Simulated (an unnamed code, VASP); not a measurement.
# Cross-check of SiO2 (1T-SiO2, 1 layer) between VASP and the unnamed code

Wanted: the spread between two codes on one cell, functional and k mesh. Of the first pair: The structure shown is the start of the unnamed-code relaxation below; VASP solves that cell, so the two are compared at the walk's first step.

Program: the unnamed code. Level of theory: plane waves, with VASP 6.6.1 beside it; PBE. Results are calculated unless marked as measured.

## Step 1: The structure

The cell holds 3 atoms: 2 O and 1 Si. Cell: a = 2.422 Å, b = 2.422 Å, c = 18.859 Å, α = 90.0°, β = 90.0°, γ = 120.0°. Vacuum lies along c.

## Step 2: unnamed code: relaxation, PBE

The unnamed code runs on its default PAW (the set named soft_2) files.

The two programs are compared at the cell with which this relaxation starts, whose forces are those of its first step.

Input file input.yaml:

```yaml
crystal:
  lattice:
    - [2.421797, 0.0, 0.0]
    - [-1.2108985, 2.0973377248, 0.0]
    - [0.0, 0.0, 18.8590399999]
  atoms:
    - { symbol: O, position: [0.6666666667, 0.3333333333, 0.4507122314] }
    - { symbol: Si, position: [0.0, 0.0, 0.5] }
    - { symbol: O, position: [0.3333333333, 0.6666666667, 0.5492877686] }
kpoints:
  mp_grid: { grid: [12, 12, 1] }
hamiltonian:
  xc: pbe
scf:
  occupations: { method: fermi_dirac, width: 0.05 }
  convergence: { dr2_threshold: 1.0e-08 }
efield:
  axis: 3
  dipole_correction: true
  ramp_position: 0.97
  ramp_width: 0.04
relax:
  f_tol: 0.01
  cell: { fix: [c, alpha, beta] }
output:
  write_potential: true
  write_density: true
  volumetric_format: npy
```

The run is started by

```console
dft run input.yaml --threads 2 --pin off --max-ram 4096MiB --backend cpu --events-out ev --progress --plain --runs-dir out
```

Numbers of over 12 decimals in the logs are rounded to 6 here.

The log of the run:

```text
Warning: relax.cell: scf.convergence.dr2_threshold = 1e-8 eV is looser than the 3e-10 eV advised for a relaxation that steers and ends on the stress (1e-10 eV for each atom of the cell: 3). What an SCF threshold leaves in a stress goes as its square root, and in the free energy as the threshold itself, and one threshold admits the most on a small cell: [figures from the program's tests cut] Set scf.convergence.dr2_threshold to 3e-10 eV or tighter. The threshold is an SCF's pass mark: one that does not reach it within its budget of iterations ends unconverged, or closes short of it on a stop that the run arms, and scf.convergence.dr2_threshold's page says what that costs each kind of run
Engine: dft, x86_64-unknown-linux-gnu
Pseudopotentials: kind: paw
Pseudopotential: O, paw, valence charge 6, recommended cutoff 420 eV (normal), O.paw
Pseudopotential: Si, paw, valence charge 4, recommended cutoff 420 eV (normal), Si.paw
Functional definition: PBE
  parameter kappa = 0.804
  parameter beta = 0.066725
  exchange = pbe_x(kappa = kappa, mu = beta*pi^2/3)
  correlation = pbe_c(beta = beta)
Crystal: 3 atoms, lattice volume = 95.791 Å³
Basis set: ecut = 420 eV, 1809 PW (Γ), exchange–correlation on 36×36×256 points (8 copies of the dense FFT grid, shifted against one another)
Bands: 12, of which v1, the nominal top of the filled ones, is band 8 counted from 1 (7 counted from 0)
Symmetry: 6 space group operations
k-points: 19 of 144 (time reversal used)
Non-local potential: O, projectors of the file, l = 0: 2, l = 1: 2, l = 2: 1
Non-local potential: Si, projectors of the file, l = 0: 2, l = 1: 2, l = 2: 2
PAW form: soft (Blöchl's): semilocal exchange-correlation on the pseudo side does not see the compensation charge
PAW one-centre angular grid: O, 110 points (default); XC on 64 Gauss nodes
PAW one-centre angular grid: Si, 110 points (default); XC on 64 Gauss nodes
Initial density: superposition of atomic densities (neutral atoms: chi_scale 0, normalization atom), corrected by the library's trained network
Initial wavefunctions: pseudopotential atomic-orbital guess
Functional: x = pbe(κ = 0.804, μ = 0.219515), c = pbe(β = 0.066725)
SCF iter   1: F=—  HF=-1771.558900 eV  |F-HF|=—  |Δ(HF+E_count)|=         —  Δρ=6.38e-3  dr2=3.11e-2  ethr=1.77e-3  p=0.000 e·Å  D=1.25e-4 V/Å  ΔV_dip=-0.00 eV  dr2_dipole=1.13e-8  V_vac-E_F(+/−)=5.27/5.27 eV  ⟨swp⟩=10.6  Hψ=2378  notcnv=0
efield: sawtooth ramp at fractional position 0.9700 (set: `efield.ramp_position`, or a place that a band, a saddle search or an elastic batch's reference lends), width 0.0400; the density the first Hamiltonian is built on has a dipole p = 0.000 e·Å; the dipole correction subtracts the counter field D = 1.25e-4 V/Å, which shifts the + side's vacuum level by -0.00 eV against the − side's; the planar-averaged density in the ramp window peaks in size at 3.2e-5 e/Å³
preconditioner: auto → none  [insulator: Δε(μ)=8.282 eV  Ē_g=19.869 eV  σ=0.050 eV  W_gap=1.00  n_scr=12 (ndim 8)  ℏωp=15.2 eV  f_vac=0.745  D(μ)=0.00/eV (n_scr^D=0)  ε∞_Penn≈1.6]
SCF iter   2: F=—  HF=-1771.549735 eV  |F-HF|=—  |Δ(HF+E_count)|=   9.17e-3  Δρ=1.90e-3  dr2=1.50e-3  ethr=1.94e-4  p=0.000 e·Å  D=2.15e-5 V/Å  ΔV_dip=-0.00 eV  dr2_dipole=2.08e-9  V_vac-E_F(+/−)=5.23/5.23 eV  ⟨swp⟩=3.7  Hψ=719  notcnv=0
SCF iter   3: F=—  HF=-1771.550406 eV  |F-HF|=—  |Δ(HF+E_count)|=   6.71e-4  Δρ=7.07e-4  dr2=2.18e-4  ethr=9.38e-6  p=0.000 e·Å  D=7.37e-5 V/Å  ΔV_dip=-0.00 eV  dr2_dipole=1.50e-8  V_vac-E_F(+/−)=5.07/5.07 eV  ⟨swp⟩=3.3  Hψ=458  notcnv=0
SCF iter   4: F=—  HF=-1771.550840 eV  |F-HF|=—  |Δ(HF+E_count)|=   4.34e-4  Δρ=8.11e-5  dr2=4.48e-6  ethr=1.36e-6  p=-0.000 e·Å  D=-1.69e-4 V/Å  ΔV_dip=0.00 eV  dr2_dipole=1.10e-7  V_vac-E_F(+/−)=4.93/4.92 eV  ⟨swp⟩=3.6  Hψ=498  notcnv=0
SCF iter   5: F=—  HF=-1771.550838 eV  |F-HF|=—  |Δ(HF+E_count)|=   2.28e-6  Δρ=6.06e-5  dr2=4.26e-6  ethr=2.80e-8  p=0.000 e·Å  D=2.88e-4 V/Å  ΔV_dip=-0.01 eV  dr2_dipole=3.70e-7  V_vac-E_F(+/−)=4.90/4.90 eV  ⟨swp⟩=3.6  Hψ=589  notcnv=0
SCF iter   6: F=—  HF=-1771.550838 eV  |F-HF|=—  |Δ(HF+E_count)|=   7.36e-8  Δρ=1.64e-5  dr2=3.26e-7  ethr=2.66e-8  p=-0.000 e·Å  D=-9.70e-5 V/Å  ΔV_dip=0.00 eV  dr2_dipole=3.56e-8  V_vac-E_F(+/−)=4.89/4.89 eV  ⟨swp⟩=3.1  Hψ=429  notcnv=0
SCF iter   7: F=-1771.550838 eV  HF=-1771.550838 eV  |F-HF|=1.05e-8  |Δ(HF+E_count)|=   1.30e-8  Δρ=5.34e-6  dr2=8.61e-9  ethr=6.25e-11  p=-0.000 e·Å  D=-6.72e-6 V/Å  ΔV_dip=0.00 eV  dr2_dipole=1.72e-12  V_vac-E_F(+/−)=4.89/4.89 eV  ⟨swp⟩=11.1  Hψ=2100  notcnv=0
SCF 1 converged in 7 iterations: F = -1771.550838 eV  dr2 = 8.61e-9
[...]
Basis set: ecut = 420 eV, 2385 PW (Γ), exchange–correlation on 40×40×256 points (8 copies of the dense FFT grid, shifted against one another)
iter 1 solved again at ethr=2.62e-7 eV; its pass at ethr=3.10e-3 eV (dr2=4.18e-5 eV) is discarded
SCF iter   1: F=—  HF=-1773.148051 eV  |F-HF|=—  |Δ(HF+E_count)|=         —  Δρ=1.24e-4  dr2=1.86e-6  ethr=2.62e-7  p=-0.000 e·Å  D=-7.21e-6 V/Å  ΔV_dip=0.00 eV  dr2_dipole=3.74e-12  V_vac-E_F(+/−)=5.59/5.59 eV  ⟨swp⟩=4.3  Hψ=3096  notcnv=0
efield: sawtooth ramp at fractional position 0.9700 (set: `efield.ramp_position`, or a place that a band, a saddle search or an elastic batch's reference lends), width 0.0400; the density the first Hamiltonian is built on has a dipole p = -0.000 e·Å; the dipole correction subtracts the counter field D = -7.21e-6 V/Å, which shifts the + side's vacuum level by +0.00 eV against the − side's; the planar-averaged density in the ramp window peaks in size at 6.1e-6 e/Å³
preconditioner: auto → none  [insulator: Δε(μ)=6.602 eV  Ē_g=17.760 eV  σ=0.050 eV  W_gap=1.00  n_scr=10 (ndim 8)  ℏωp=13.6 eV  f_vac=0.740  D(μ)=0.00/eV (n_scr^D=0)  ε∞_Penn≈1.6]
SCF iter   2: F=—  HF=-1773.148437 eV  |F-HF|=—  |Δ(HF+E_count)|=   3.86e-4  Δρ=5.90e-5  dr2=5.00e-7  ethr=1.16e-8  p=-0.000 e·Å  D=-5.52e-6 V/Å  ΔV_dip=0.00 eV  dr2_dipole=5.77e-12  V_vac-E_F(+/−)=5.59/5.59 eV  ⟨swp⟩=2.8  Hψ=478  notcnv=0
SCF iter   3: F=—  HF=-1773.148627 eV  |F-HF|=—  |Δ(HF+E_count)|=   1.90e-4  Δρ=2.12e-5  dr2=1.20e-7  ethr=3.13e-9  p=-0.000 e·Å  D=-8.73e-6 V/Å  ΔV_dip=0.00 eV  dr2_dipole=2.83e-11  V_vac-E_F(+/−)=5.59/5.59 eV  ⟨swp⟩=3.2  Hψ=510  notcnv=0
iter 4 met the thresholds in force, and the SCF goes on: an eigenvalue changes by 10.70 meV, over its tolerance of 3.16 meV (output.eigenvalues, Limitations)
SCF iter   4: F=-1773.148670 eV  HF=-1773.148668 eV  |F-HF|=1.24e-6  |Δ(HF+E_count)|=   4.14e-5  Δρ=2.06e-6  dr2=1.83e-9  ethr=6.25e-11  p=-0.000 e·Å  D=-4.26e-6 V/Å  ΔV_dip=0.00 eV  dr2_dipole=3.09e-11  V_vac-E_F(+/−)=5.59/5.59 eV  ⟨swp⟩=14.3  Hψ=2504  notcnv=0
iter 5 met the thresholds in force, and the SCF goes on: an eigenvalue changes by 11.37 meV, over its tolerance of 3.16 meV (output.eigenvalues, Limitations)
SCF iter   5: F=-1773.148670 eV  HF=-1773.148670 eV  |F-HF|=1.66e-7  |Δ(HF+E_count)|=   1.07e-6  Δρ=8.52e-7  dr2=6.66e-10  ethr=1.14e-11  p=-0.000 e·Å  D=-9.46e-6 V/Å  ΔV_dip=0.00 eV  dr2_dipole=5.12e-11  V_vac-E_F(+/−)=5.59/5.59 eV  ⟨swp⟩=10.7  Hψ=1965  notcnv=0
Mixer restart at iter 5: flushing history
SCF iter   6: F=-1773.148670 eV  HF=-1773.148670 eV  |F-HF|=5.88e-9  |Δ(HF+E_count)|=   1.68e-7  Δρ=1.84e-6  dr2=5.63e-9  ethr=4.17e-12  p=0.000 e·Å  D=3.02e-6 V/Å  ΔV_dip=-0.00 eV  dr2_dipole=5.48e-10  V_vac-E_F(+/−)=5.59/5.59 eV  ⟨swp⟩=9.5  Hψ=1932  notcnv=0
SCF 10 converged in 6 iterations: F = -1773.148670 eV  dr2 = 5.63e-9
relax step  10: F+E_penalty+E_count = -1773.14866972 eV  Δ(F+E_penalty+E_count) = -3.243e-3 eV  max|allowed force component| = 6.419e-4 eV/Å  Δτ_max = 0.0000 Å  P = +0.012 GPa  Ω = 118.885 Å³  fix = [c, alpha, beta]  reactions: c -0.000 GPa  stress off target by 1.82e-2 GPa on what of the cell is left free  SCF on the basis re-selected at this cell (its energy is not comparable with the rows above)  (6 SCF iters)
basis re-selected at this cell: Δ(F+E_penalty+E_count) = -3.243e-3 eV, ΔP = +0.011 GPa vs the last step (what re-selecting the basis moved, of the pressure what is left beyond the Pulay correction that the steps carried, after the strain that the cell walked since its last selection, with what the two solves' SCF thresholds leave and, on support functions, any second-order correction that the steps lacked; it is no measure of the basis error at this ecutwfc). The dense FFT grid was sized anew with the basis: this SCF ran on 20×20×128 points, the steps before it on 18×18×128, so part of this shift can come from that change (see relax.cell in the input reference). [rest of the remark cut]
WARN: The output density's exchange-correlation potential varies sharply where the density is thin. Do not read a vacuum level from v_tot or v_xc, or from such a field of the output density. On a cell that repeats whose density bears no net charge and no dipole along the vacuum's axis use v_es (v_loc + v_h of the components); under efield.dipole_correction with no amplitude use v_es + v_field, which holds any externa [...]
SCF converged after 6 iterations
an eigenvalue changed by more than its tolerance at an iteration that met the thresholds in force, so the SCF went on 2 times, its first undamped step at iteration 5: the last check found none over its tolerance
Free energy (F): -1773.148670 eV
Harris-Foulkes:  -1773.148670 eV  (|F-HF|=5.88e-9)
Internal energy: -1773.148670 eV  (E = F + TS)
E sigma→0 (E₀):  -1773.148670 eV
Fermi energy:    -2.041350 eV
Dipole field:    D = -0.000038 V/Å  (p = -0.000025 e·Å, saw-weighted, corrected)
Work function:   Φ+ = 5.5915 eV   Φ− = 5.5908 eV
Levels:          The Fermi level and band energies are counted from a zero that moves with the ramp; work functions are not
--- Per-component energies (eV) ---
  E_band       = -197.284251
  E_kinetic    = 403.971398
  E_local      = -8653.669507  (includes V_loc(G=0)·N_el)
  E_nonlocal   = 117.825873
  E_hartree    = 4124.476566
  E_xc         = -205.704233
  E_vxc        = -239.310405  (∫ρ·V_xc dr)
  E_paw        = -829.784810  (= ΣΔE_a)
  E_vpaw       = -75.059683  (= ΣTr[D̂ρ^β])
  E_aug_tail   = 0.005039  (compensation charges beyond the density's cutoff)
  E_efield     = 0.000000  (sawtooth field / dipole correction)
  E_vefield    = 0.000114  (∫n·V_field dr)
  E_ewald      = 3269.731003
  E_smearing   = -0.000000  (= −TS)
  E_closure    = -0.000000  (closes the sum)
  Σ components = -1773.148670   (vs F -1773.148670, Δ=0.00e0)
--- Forces (eV/Å), atoms counted from 1 ---
  atom   1  O     -0.00000000    -0.00000000    -0.00051933
  atom   2  Si     0.00000000     0.00000000    -0.00011822
  atom   3  O      0.00000000     0.00000000     0.00064411
  max |Σ_I F_I| component: 6.56e-6 eV/Å
--- Stress (GPa, compression-positive) ---
        0.018210       0.000000       0.000000
        0.000000       0.018210       0.000000
        0.000000       0.000000      -0.000019
  P = ⅓ Tr σ = 0.0121 GPa (0.121 kbar)
--- Band table (eV; the first three rows and the last of 19) ---
  k-point 0: bands = [... 4 lower, -7.3449, -6.2878, -6.2878, -5.9914, 1.1803, 2.9639, 3.3938, 3.4025]
  k-point 1: bands = [... 4 lower, -7.5248, -6.6705, -6.2682, -5.7362, 1.6112, 3.2323, 3.5811, 3.6762]
  k-point 2: bands = [... 4 lower, -7.9312, -7.4722, -6.2881, -5.4968, 2.5527, 3.7660, 4.0820, 4.4431]
  k-point 18: bands = [... 4 lower, -10.9106, -9.3045, -6.0203, -6.0202, 5.1599, 8.4698, 8.5954, 8.5954]
--- Relaxed structure (8 steps of the walk, 8 accepted, 2 SCFs on fresh bases) ---
  F+E_penalty+E_count = -1773.14866972 eV   max|allowed force component| = 6.419e-4 eV/Å   (the final SCF, on the basis selected at the relaxed cell)
  cell:  # Å, volume = 118.8847 Å³
    - [2.697974, 0, 0]
    - [-1.348987, 2.336514, 0]
    - [0, 0, 18.8590399999]
  atoms:
    - { symbol: O, position: [0.666667, 0.333333, 0.451439] }
    - { symbol: Si, position: [0, 0, 0.500000] }
    - { symbol: O, position: [0.333333, 0.666667, 0.548561] }
```

Elapsed: 47 s, on 2 threads of AMD EPYC 7R43 (Zen 3), shared host; peak memory 0.41 GiB.

(Part 1 of 2 ends here.)

[Lines on the potential files, build, host, timing and source positions are cut from VASP's logs without a mark.]

[Logs are printed without paths, hosts, clocks, repeated set-up lines and the standing remarks that a program may print on its own settings, such as how far it seeks lower states.]

[Hosts, paths, dates, database ids (printed as entryN), source tags and the programs' standing remarks are cut or masked in the printed files.]

[VASP runs that did not converge can be left out without a line of their own.]
